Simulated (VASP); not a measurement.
The cell holds one NbC (rock salt) (110) slab, with vacuum along c, ions free to move until forces fall under 0.03 eV/Å, no reconstruction beyond this cell, dipole correction on.

Here is the system:

```yaml
crystal:
  lattice:
    - [3.16968, 0.00000, 0.00000]
    - [0.00000, 4.48260, 0.00000]
    - [0.00000, 0.00000, 24.55133]
  atoms:
    - { symbol: Nb, position: [0.00000, 0.00000, 0.34590] }
    - { symbol: Nb, position: [0.50000, 0.50000, 0.39934] }
    - { symbol: Nb, position: [0.00000, 0.00000, 0.46662] }
    - { symbol: Nb, position: [0.50000, 0.50000, 0.53338] }
    - { symbol: Nb, position: [0.00000, 0.00000, 0.60066] }
    - { symbol: Nb, position: [0.50000, 0.50000, 0.65410] }
    - { symbol: C, position: [0.50000, 0.00000, 0.40190] }
    - { symbol: C, position: [0.00000, 0.50000, 0.33808] }
    - { symbol: C, position: [0.50000, 0.00000, 0.53190] }
    - { symbol: C, position: [0.00000, 0.50000, 0.46810] }
    - { symbol: C, position: [0.50000, 0.00000, 0.66192] }
    - { symbol: C, position: [0.00000, 0.50000, 0.59810] }
```

Method: PBE GGA, VASP's PBE PAW potentials (set 64) (plane waves; VASP). Run with 450 eV cut-off, 9×6×1 Γ-centred mesh, first-order Methfessel-Paxton smearing of 0.10 eV, potentials Nb_sv C.

```json
{
  "surface_energy": "185 meV/Å²",
  "work_function": "3.83 eV",
  "band gap (on the k-mesh)": "none (metal, semimetal or under 0.01 eV)"
}
```

The cell is a thin slab with vacuum, built from NbC (rock salt): (110) face.
